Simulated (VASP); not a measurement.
An input for the unnamed code (written as the equivalent of a VASP run, and not itself run):

Unnamed-code input:
```yaml
crystal:
  lattice:
    - [0.0000000, 2.3913172, 2.3913172]
    - [2.3913172, 0.0000000, 2.3913172]
    - [2.3913172, 2.3913172, 0.0000000]
  atoms:
    - { symbol: Cu, position: [0.0000000, 0.0000000, 0.0000000] }
    - { symbol: F, position: [0.2500000, 0.2500000, 0.2500000] }
kpoints:
  mp_grid: { grid: [12, 12, 12] }
hamiltonian:
  xc: r2scan
  pseudopotentials: { kind: paw }
scf:
  occupations: { method: methfessel_paxton, width: 0.1 }
  max_iter: 100
relax:
  max_steps: 60
  f_tol: 0.01
  cell: {}
output: { forces: true, stress: true, eigenvalues: true }
```

Question: Translate this input to VASP (INCAR, KPOINTS, POSCAR, choice of POTCAR).

Answer: This is not unique; one that fits is 
KPOINTS:
```
Automatic mesh
0
Gamma
12 12 12
0 0 0
```

INCAR:
```
SYSTEM = CuF
PREC = Accurate
ENCUT = 520
EDIFF = 1E-6
NELM = 100
ALGO = Normal
LREAL = .FALSE.
LASPH = .TRUE.
ISMEAR = 1
SIGMA = 0.1
METAGGA = R2SCAN
LMIXTAU = .TRUE.
LMAXMIX = 4
LWAVE = .FALSE.
LCHARG = .FALSE.
IBRION = 2
ISIF = 3
NSW = 60
EDIFFG = -0.01
```

### POSCAR
```
CuF
1
   -0.0000000000     2.3913172433     2.3913172433
    2.3913172433    -0.0000000000     2.3913172433
    2.3913172433     2.3913172433    -0.0000000000
Cu F
1 1
Direct
  0.0000000000   0.0000000000   0.0000000000
  0.2500000000   0.2500000000   0.2500000000
```

POTCAR, in this order: Cu F (PBE.64 set). Program: vasp_std.

What does not carry over: each code has its own PAW files, so the cut-off isn't converted (ENCUT is set for VASP's; basis.ecutwfc is left out, and the unnamed code then takes the one that its files recommend); the unnamed code stops its SCF on the density residual and VASP on the energy change (EDIFF).

The structure was generated: CuF was put into the zinc blende type (F-43m), which need not be its known phase. This run relaxes it. Symmetry was kept, so distortions that lower it aren't found. The start is the result of an earlier pass.
